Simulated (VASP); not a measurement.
OSZICAR of a VASP run on Si:

OSZICAR:
```
...
RMM:   2    -0.337473123171E+03   -0.28732E-03   -0.30757E-03   324   0.105E-01    0.235E-02
RMM:   3    -0.337473164995E+03   -0.41824E-04   -0.43338E-04   331   0.425E-02    0.840E-03
RMM:   4    -0.337473173853E+03   -0.88584E-05   -0.94284E-05   314   0.187E-02
    185 T=   251. E= -.33767359E+03 F= -.33747317E+03 E0= -.33747313E+03  EK= 0.20417E+01 SP= -.24E+01 SK= 0.11E+00
       N       E                     dE             d eps       ncg     rms          rms(c)
DAV:   1    -0.337415500555E+03    0.57664E-01   -0.63483E-03   582   0.894E-01    0.409E-02
RMM:   2    -0.337415860084E+03   -0.35953E-03   -0.36227E-03   324   0.117E-01    0.373E-02
RMM:   3    -0.337415903279E+03   -0.43195E-04   -0.46804E-04   331   0.471E-02    0.426E-02
RMM:   4    -0.337415911603E+03   -0.83239E-05   -0.10456E-04   319   0.210E-02    0.399E-02
RMM:   5    -0.337415909245E+03    0.23582E-05   -0.27296E-05   220   0.102E-02
    186 T=   256. E= -.33767348E+03 F= -.33741591E+03 E0= -.33741585E+03  EK= 0.20865E+01 SP= -.25E+01 SK= 0.13E+00
       N       E                     dE             d eps       ncg     rms          rms(c)
DAV:   1    -0.337386159292E+03    0.29752E-01   -0.67215E-03   528   0.902E-01    0.135E-01
RMM:   2    -0.337386513276E+03   -0.35398E-03   -0.37686E-03   324   0.112E-01    0.380E-02
RMM:   3    -0.337386560210E+03   -0.46934E-04   -0.49636E-04   326   0.450E-02    0.106E-02
RMM:   4    -0.337386570590E+03   -0.10380E-04   -0.10980E-04   318   0.198E-02    0.667E-03
RMM:   5    -0.337386572529E+03   -0.19393E-05   -0.21952E-05   213   0.936E-03
    187 T=   266. E= -.33767382E+03 F= -.33738657E+03 E0= -.33738651E+03  EK= 0.21693E+01 SP= -.26E+01 SK= 0.15E+00
       N       E                     dE             d eps       ncg     rms          rms(c)
DAV:   1    -0.337381171802E+03    0.53988E-02   -0.51343E-03   574   0.922E-01    0.373E-02
RMM:   2    -0.337381529716E+03   -0.35791E-03   -0.36297E-03   324   0.112E-01    0.472E-02
RMM:   3    -0.337381568061E+03   -0.38345E-04   -0.42714E-04   327   0.441E-02    0.519E-02
RMM:   4    -0.337381576136E+03   -0.80755E-05   -0.97304E-05   322   0.196E-02
    188 T=   281. E= -.33767438E+03 F= -.33738158E+03 E0= -.33738151E+03  EK= 0.22873E+01 SP= -.27E+01 SK= 0.16E+00
       N       E                     dE             d eps       ncg     rms          rms(c)
DAV:   1    -0.337392445014E+03   -0.10877E-01   -0.38476E-03   552   0.944E-01    0.746E-02
RMM:   2    -0.337392720681E+03   -0.27567E-03   -0.31674E-03   324   0.111E-01    0.857E-02
RMM:   3    -0.337392758622E+03   -0.37941E-04   -0.45110E-04   335   0.446E-02    0.893E-02
RMM:   4    -0.337392770361E+03   -0.11739E-04   -0.10260E-04   319   0.201E-02    0.841E-02
RMM:   5    -0.337392801440E+03   -0.31079E-04   -0.23313E-04   324   0.213E-02    0.138E-01
RMM:   6    -0.337392762745E+03    0.38695E-04   -0.79155E-05   301   0.139E-02    0.869E-02
RMM:   7    -0.337392755701E+03    0.70441E-05   -0.27282E-05   221   0.781E-03
    189 T=   299. E= -.33767531E+03 F= -.33739276E+03 E0= -.33739269E+03  EK= 0.24320E+01 SP= -.29E+01 SK= 0.16E+00
       N       E                     dE             d eps       ncg     rms          rms(c)
DAV:   1    -0.337407895574E+03   -0.15133E-01   -0.31825E-03   598   0.989E-01    0.383E-01
RMM:   2    -0.337408091033E+03   -0.19546E-03   -0.39939E-03   324   0.115E-01    0.187E-01
RMM:   3    -0.337408131930E+03   -0.40898E-04   -0.67112E-04   325   0.479E-02    0.400E-02
RMM:   4    -0.337408141501E+03   -0.95707E-05   -0.11599E-04   333   0.213E-02    0.962E-03
RMM:   5    -0.337408141172E+03    0.32920E-06   -0.29271E-05   214   0.111E-02
    190 T=   318. E= -.33767671E+03 F= -.33740814E+03 E0= -.33740808E+03  EK= 0.25890E+01 SP= -.30E+01 SK= 0.16E+00
       N       E                     dE             d eps       ncg     rms          rms(c)
DAV:   1    -0.337413138407E+03   -0.49969E-02   -0.46354E-03   600   0.103E+00    0.187E-01
RMM:   2    -0.337413434554E+03   -0.29615E-03   -0.34710E-03   324   0.115E-01    0.153E-01
RMM:   3    -0.337413449373E+03   -0.14819E-04   -0.59729E-04   327   0.485E-02    0.462E-02
RMM:   4    -0.337413463923E+03   -0.14550E-04   -0.14917E-04   352   0.224E-02    0.151E-02
RMM:   5    -0.337413464041E+03   -0.11802E-06   -0.41944E-05   268   0.116E-02
    191 T=   337. E= -.33767803E+03 F= -.33741346E+03 E0= -.33741341E+03  EK= 0.27406E+01 SP= -.31E+01 SK= 0.14E+00
       N       E                     dE             d eps       ncg     rms          rms(c)
DAV:   1    -0.337394351609E+03    0.19112E-01   -0.74202E-03   560   0.107E+00    0.124E-01
RMM:   2    -0.337394775874E+03   -0.42427E-03   -0.44161E-03   324   0.122E-01    0.342E-02
RMM:   3    -0.337394826276E+03   -0.50403E-04   -0.55367E-04   328   0.488E-02    0.172E-02
RMM:   4    -0.337394837167E+03   -0.10890E-04   -0.12440E-04   323   0.217E-02    0.106E-02
RMM:   5    -0.337394839313E+03   -0.21459E-05   -0.24857E-05   220   0.101E-02
    192 T=   352. E= -.33767943E+03 F= -.33739484E+03 E0= -.33739478E+03  EK= 0.28672E+01 SP= -.33E+01 SK= 0.12E+00
       N       E                     dE             d eps       ncg     rms          rms(c)
DAV:   1    -0.337338488930E+03    0.56348E-01   -0.44363E-03   584   0.111E+00    0.796E-02
RMM:   2    -0.337338901802E+03   -0.41287E-03   -0.42667E-03   324   0.118E-01    0.184E-02
RMM:   3    -0.337338958806E+03   -0.57005E-04   -0.61827E-04   338   0.479E-02    0.217E-02
RMM:   4    -0.337338968710E+03   -0.99034E-05   -0.12334E-04   329   0.213E-02    0.178E-02
RMM:   5    -0.337338969721E+03   -0.10117E-05   -0.27087E-05   223   0.104E-02
    193 T=   362. E= -.33768085E+03 F= -.33733897E+03 E0= -.33733891E+03  EK= 0.29491E+01 SP= -.34E+01 SK= 0.10E+00
       N       E                     dE             d eps       ncg     rms          rms(c)
DAV:   1    -0.337235175540E+03    0.10379E+00   -0.36390E-03   568   0.113E+00    0.742E-02
RMM:   2    -0.337235538668E+03   -0.36313E-03   -0.37270E-03   324   0.113E-01    0.191E-02
RMM:   3    -0.337235584742E+03   -0.46074E-04   -0.49932E-04   332   0.452E-02    0.229E-02
RMM:   4    -0.337235594594E+03   -0.98523E-05   -0.11459E-04   323   0.205E-02    0.192E-02
RMM:   5    -0.337235595792E+03   -0.11985E-05   -0.24095E-05   216   0.975E-03
    194 T=   365. E= -.33768175E+03 F= -.33723560E+03 E0= -.33723553E+03  EK= 0.29709E+01 SP= -.35E+01 SK= 0.77E-01
       N       E                     dE             d eps       ncg     rms          rms(c)
DAV:   1    -0.337080858084E+03    0.15474E+00   -0.36471E-03   614   0.113E+00    0.805E-02
RMM:   2    -0.337081233885E+03   -0.37580E-03   -0.38736E-03   324   0.115E-01    0.172E-02
RMM:   3    -0.337081278271E+03   -0.44386E-04   -0.48584E-04   327   0.456E-02    0.208E-02
RMM:   4    -0.337081288262E+03   -0.99908E-05   -0.11778E-04   330   0.206E-02    0.181E-02
RMM:   5    -0.337081289410E+03   -0.11478E-05   -0.24146E-05   215   0.982E-03
    195 T=   359. E= -.33768206E+03 F= -.33708129E+03 E0= -.33708120E+03  EK= 0.29256E+01 SP= -.36E+01 SK= 0.57E-01
       N       E                     dE             d eps       ncg     rms          rms(c)
DAV:   1    -0.336880785080E+03    0.20050E+00   -0.47939E-03   576   0.112E+00    0.745E-02
RMM:   2    -0.336881209512E+03   -0.42443E-03   -0.43342E-03   324   0.121E-01    0.216E-02
RMM:   3    -0.336881262386E+03   -0.52874E-04   -0.57270E-04   331   0.485E-02    0.261E-02
RMM:   4    -0.336881272722E+03   -0.10335E-04   -0.12447E-04   331   0.215E-02    0.217E-02
RMM:   5    -0.336881273792E+03   -0.10699E-05   -0.27657E-05   225   0.105E-02
    196 T=   346. E= -.33768172E+03 F= -.33688127E+03 E0= -.33688116E+03  EK= 0.28179E+01 SP= -.37E+01 SK= 0.43E-01
       N       E                     dE             d eps       ncg     rms          rms(c)
DAV:   1    -0.336648492854E+03    0.23278E+00   -0.63958E-03   574   0.109E+00    0.832E-02
RMM:   2    -0.336648895723E+03   -0.40287E-03   -0.41423E-03   324   0.122E-01    0.187E-02
RMM:   3    -0.336648940751E+03   -0.45028E-04   -0.48206E-04   324   0.478E-02    0.217E-02
RMM:   4    -0.336648950796E+03   -0.10045E-04   -0.11688E-04   327   0.212E-02    0.185E-02
RMM:   5    -0.336648952034E+03   -0.12376E-05   -0.22959E-05   218   0.989E-03
    197 T=   327. E= -.33768062E+03 F= -.33664895E+03 E0= -.33664881E+03  EK= 0.26633E+01 SP= -.37E+01 SK= 0.34E-01
       N       E                     dE             d eps       ncg     rms          rms(c)
DAV:   1    -0.336404847901E+03    0.24410E+00   -0.61192E-03   576   0.106E+00    0.770E-02
RMM:   2    -0.336405273662E+03   -0.42576E-03   -0.43484E-03   324   0.123E-01    0.202E-02
RMM:   3    -0.336405327502E+03   -0.53840E-04   -0.57817E-04   332   0.494E-02    0.247E-02
RMM:   4    -0.336405338835E+03   -0.11333E-04   -0.13285E-04   336   0.220E-02    0.210E-02
RMM:   5    -0.336405339865E+03   -0.10299E-05   -0.24125E-05   218   0.991E-03
    198 T=   305. E= -.33767930E+03 F= -.33640534E+03 E0= -.33640519E+03  EK= 0.24868E+01 SP= -.38E+01 SK= 0.30E-01
       N       E                     dE             d eps       ncg     rms          rms(c)
DAV:   1    -0.336174018920E+03    0.23132E+00   -0.71415E-03   558   0.102E+00    0.824E-02
RMM:   2    -0.336174492295E+03   -0.47337E-03   -0.48263E-03   324   0.126E-01    0.177E-02
RMM:   3    -0.336174558766E+03   -0.66471E-04   -0.68778E-04   336   0.513E-02    0.218E-02
RMM:   4    -0.336174571102E+03   -0.12336E-04   -0.13853E-04   331   0.225E-02    0.180E-02
RMM:   5    -0.336174573000E+03   -0.18976E-05   -0.28653E-05   223   0.107E-02
    199 T=   285. E= -.33767804E+03 F= -.33617457E+03 E0= -.33617442E+03  EK= 0.23169E+01 SP= -.39E+01 SK= 0.31E-01
       N       E                     dE             d eps       ncg     rms          rms(c)
DAV:   1    -0.335978099987E+03    0.19647E+00   -0.47571E-03   600   0.992E-01    0.696E-02
RMM:   2    -0.335978580913E+03   -0.48093E-03   -0.48944E-03   324   0.121E-01    0.203E-02
RMM:   3    -0.335978654066E+03   -0.73153E-04   -0.76400E-04   344   0.497E-02    0.248E-02
RMM:   4    -0.335978666059E+03   -0.11994E-04   -0.13905E-04   321   0.220E-02    0.204E-02
RMM:   5    -0.335978667625E+03   -0.15662E-05   -0.30882E-05   226   0.107E-02
    200 T=   268. E= -.33767727E+03 F= -.33597867E+03 E0= -.33597854E+03  EK= 0.21800E+01 SP= -.39E+01 SK= 0.35E-01
```

Task: Which electronic solver shows in the log?

Result: Each ionic step opens with blocked Davidson (DAV) and goes on with RMM-DIIS (RMM). The INCAR had ALGO = Fast.

Task: Can the final energy be trusted as converged?

Result: Only in the electronic loop: self-consistency was reached at this last step of a molecular dynamics run at 300 K. The 64-atom cell was sampled at Γ alone, so the energy isn't shown to be converged with k-points, and it belongs to one moving snapshot, not to the crystal at rest. The run had EDIFF = 1E-5, NELM = 100 (PBE GGA, plane waves, VASP's PBE PAW potentials (set 64)).

The cell is a supercell, built from Si (diamond). Its lattice is the typed one, not relaxed at this level.
